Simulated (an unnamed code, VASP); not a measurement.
# NaCa2HO2 (NaH (2) / CaO (4)): VASP beside the unnamed code, part 2 of 2

Aim: how closely do two programs agree when they are given the same cell, functional and k mesh?  The structure shown is the end of the unnamed-code relaxation below.

VASP 6.6.1 and the unnamed code.

So far: The starting structure; the unnamed code: relaxation, LDA; VASP: single point, LDA.

## (3) VASP: single point, LDA (continued)

Level of this step: LDA; plane waves and PAW (H, Na_pv, O, Ca_sv) (VASP).

Numbers of over 12 decimals in the logs are rounded to 6 here.

From OUTCAR (step 3):

```text
ion  position               nearest neighbor table
   1  0.000  0.000  0.002-
   2  0.500  0.500  0.164-
   3  0.500  0.500  0.999-   8 2.33
   4  0.000  0.000  0.167-   5 2.33
   5  0.000  0.000  0.334-  10 2.30   4 2.33   9 2.42   9 2.42   9 2.42   9 2.42
   6  0.500  0.500  0.499-   9 2.30  11 2.33  10 2.42  10 2.42  10 2.42  10 2.42
   7  0.000  0.000  0.667-  12 2.30  10 2.33  11 2.42  11 2.42  11 2.42  11 2.42
   8  0.500  0.500  0.832-  11 2.30   3 2.33  12 2.42  12 2.42  12 2.42  12 2.42
   9  0.500  0.500  0.334-   6 2.30   5 2.42   5 2.42   5 2.42   5 2.42
  10  0.000  0.000  0.499-   5 2.30   7 2.33   6 2.42   6 2.42   6 2.42   6 2.42
  11  0.500  0.500  0.667-   8 2.30   6 2.33   7 2.42   7 2.42   7 2.42   7 2.42
  12  0.000  0.000  0.832-   7 2.30   8 2.42   8 2.42   8 2.42   8 2.42

  LATTYP: Found a simple tetragonal cell.
 ALAT       =     3.4220000000
 C/A-ratio  =     4.0664954908

 Subroutine GETGRP returns: Found 16 space group operations
 (whereof  8 operations were pure point group operations)

The static configuration has the point symmetry C_4v.
 The point group associated with its full space group is D_4h.

 Found     30 irreducible k-points:

   k-points           NKPTS =     30   k-points in BZ     NKDIM =     30   number of bands    NBANDS=     52

   dimension x,y,z NGX =    28 NGY =   28 NGZ =  108
   dimension x,y,z NGXF=    56 NGYF=   56 NGZF=  216

   ENCUT  =  520.0 eV  38.22 Ry    6.18 a.u.   6.36  6.36 25.87*2*pi/ulx,y,z

   NELECT =      80.0000    total number of electrons

 k-points in reciprocal lattice and weights: Automatic mesh
   0.00000000  0.00000000  0.00000000       0.008
   0.12500000  0.00000000  0.00000000       0.031
   0.25000000  0.00000000  0.00000000       0.031
   0.37500000  0.00000000  0.00000000       0.031
   0.50000000  0.00000000  0.00000000       0.016
   0.12500000  0.12500000  0.00000000       0.031
   0.25000000  0.12500000  0.00000000       0.062
   0.37500000  0.12500000  0.00000000       0.062
   0.50000000  0.12500000  0.00000000       0.031
[...]
0.50000000  0.37500000  0.50000000       0.031
   0.50000000  0.50000000  0.50000000       0.008

 average (electrostatic) potential at core
       1 -31.7079       2 -31.7079       3 -45.0968       4 -45.0968       5 -72.3398
       6 -72.5201       7 -72.5201       8 -72.3398       9 -44.9936      10 -44.7478
      11 -44.7478      12 -44.9937

 E-fermi :   1.2021

 k-point     1 :       0.0000    0.0000    0.0000
  band No.  band energies     occupation
    ...
     36       0.8643      2.00000
     37       0.8643      2.00000
     38       0.9503      2.00000
     39       0.9503      2.00000
     40       1.1137      2.00000
     41       4.5169      0.00000
     42       5.1074      0.00000
     43       5.6927      0.00000
     44       6.0085      0.00000
     45       6.8293      0.00000
    ...

 k-point     2 :       0.1250    0.0000    0.0000
  band No.  band energies     occupation
    ...
     36       0.5830      2.00000
     37       0.6013      2.00000
     38       0.7106      2.00000
     39       0.7828      2.00000
     40       1.0699      2.00000
     41       4.9481      0.00000
     42       5.4952      0.00000
     43       6.0821      0.00000
     44       6.3086      0.00000
     45       7.0883      0.00000
    ...

 k-point     3 :       0.2500    0.0000    0.0000
  band No.  band energies     occupation
    ...
     36       0.2099      2.00000
     37       0.2828      2.00000
     38       0.3718      2.00000
     39       0.4166      2.00000
     40       0.9260      2.00000
     41       5.9791      0.00000
     42       6.4194      0.00000
     43       6.4518      0.00000
     44       6.7104      0.00000
     45       6.9775      0.00000
    ...

  Total       -5.6579981     -5.6579981      0.8037881      0.0000000      0.0000000      0.0000000
  in kB      -55.6305140    -55.6305140      7.9029970      0.0000000      0.0000000      0.0000000
  external PRESSURE =     -34.4526770 kB  Pullay stress =       0.0000000 kB

  energy-cutoff  :      520.00
  volume of cell :      162.95
      direct lattice vectors                 reciprocal lattice vectors
     3.422000000  0.000000000  0.000000000     0.292226768  0.000000000  0.000000000
     0.000000000  3.422000000  0.000000000     0.000000000  0.292226768  0.000000000
     0.000000000  0.000000000 13.915547569     0.000000000  0.000000000  0.071862066

 POSITION                                       TOTAL-FORCE (eV/Angst)
 -----------------------------------------------------------------------------------
      0.00000      0.00000      0.02451         0.000000      0.000000      0.006897
      1.71100      1.71100      2.28545         0.000000     -0.000000     -0.006897
      1.71100      1.71100     13.90610         0.000000     -0.000000      0.006914
      0.00000      0.00000      2.31941         0.000000      0.000000     -0.006914
      0.00000      0.00000      4.65308         0.000000     -0.000000     -0.033242
      1.71100      1.71100      6.94554        -0.000000     -0.000000      0.001604
      0.00000      0.00000      9.27996         0.000000      0.000000     -0.001604
      1.71100      1.71100     11.57243         0.000000      0.000000      0.033242
      1.71100      1.71100      4.65040         0.000000     -0.000000     -0.048311
      0.00000      0.00000      6.95019         0.000000      0.000000      0.009242
      1.71100      1.71100      9.27532         0.000000     -0.000000     -0.009242
      0.00000      0.00000     11.57511         0.000000      0.000000      0.048311
 -----------------------------------------------------------------------------------
    total drift:                                0.000000      0.000000     -0.000064

  FREE ENERGIE OF THE ION-ELECTRON SYSTEM (eV)
  ---------------------------------------------------
  free  energy   TOTEN  =       -67.2663401921 eV

  energy  without entropy=      -67.2663401921  energy(sigma->0) =      -67.26634019

 total charge
# of ion       s       p       d       tot
------------------------------------------
    1        0.505   0.001   0.000   0.505
    2        0.505   0.001   0.000   0.505
    3        0.072   5.996   0.000   6.068
    4        0.072   5.996   0.000   6.068
    5        1.539   3.419   0.000   4.957
    6        1.540   3.437   0.000   4.976
    7        1.540   3.437   0.000   4.976
    8        1.539   3.419   0.000   4.957
    9        2.042   5.869   0.305   8.216
   10        2.043   5.878   0.325   8.247
   11        2.043   5.878   0.325   8.247
   12        2.042   5.869   0.305   8.216
--------------------------------------------------
tot         15.479  49.199   1.261  65.939

[... 3 further parts left out ...]
```

The run ends at a pressure of -3.45 GPa, with forces up to 0.048 eV/Å.

## (4) Side by side

Known differences besides the PAW data sets themselves: the two LDA forms differ slightly; fixed occupations in the unnamed code, narrow Gaussian smearing in VASP; the data sets hold 84 valence electrons in the unnamed code (default PAW (the set named soft_2) files) and 80 in VASP; the cutoff is 420 eV in the unnamed code and 520 eV in VASP; the unnamed code makes its cores anew for this functional, VASP keeps those of its LDA data sets. Total energies have different zeros and are not compared.

Compared:

| quantity | unnamed code | VASP | difference |
| --- | --- | --- | --- |
| gap on the k mesh (eV) | 3.429 | 3.403 | +0.026 |

At this near-relaxed geometry the largest component of a force difference is 46 meV/Å.

## (5) What moves the difference

The difference is large enough to ask for its cause, so further runs change the set-up of one program at a time, as the table lists.

| run | r.m.s. force difference (meV/Å) |
| --- | --- |
| as above | 14 |
| VASP with GGA = PW92, the form of LDA that the unnamed code uses | 12 |
| VASP with the data sets H_GW, Na_sv_GW, O_GW and Ca_sv_GW and a cutoff of 670 eV | 2.8 |
| VASP with the data sets H_h, Na_pv, O_h and Ca_sv and a cutoff of 1230 eV | 12 |

## (6) Results

| Quantity | Value |
| --- | --- |
| r.m.s. force difference (single point, LDA) | 14 meV/Å |

**Reading.** The r.m.s. force difference is 14 meV/Å (single point, LDA), beyond the 12 meV/Å picked in this series as the mark of a large difference. For single point, LDA: with VASP with the data sets H_GW, Na_sv_GW, O_GW and Ca_sv_GW and a cutoff of 670 eV the r.m.s. force difference shrinks in size, from 14 to 2.8 meV/Å. Differences of this kind measure data sets and numerical settings, not the functional's error against experiment.

[Lines on the potential files, build, host, timing and source positions are cut from VASP's logs without a mark.]

[Logs are printed without paths, hosts, clocks, repeated set-up lines and the standing remarks that a program may print on its own settings, such as how far it seeks lower states.]

[Hosts, paths, dates, database ids (printed as entryN), source tags and the programs' standing remarks are cut or masked in the printed files.]
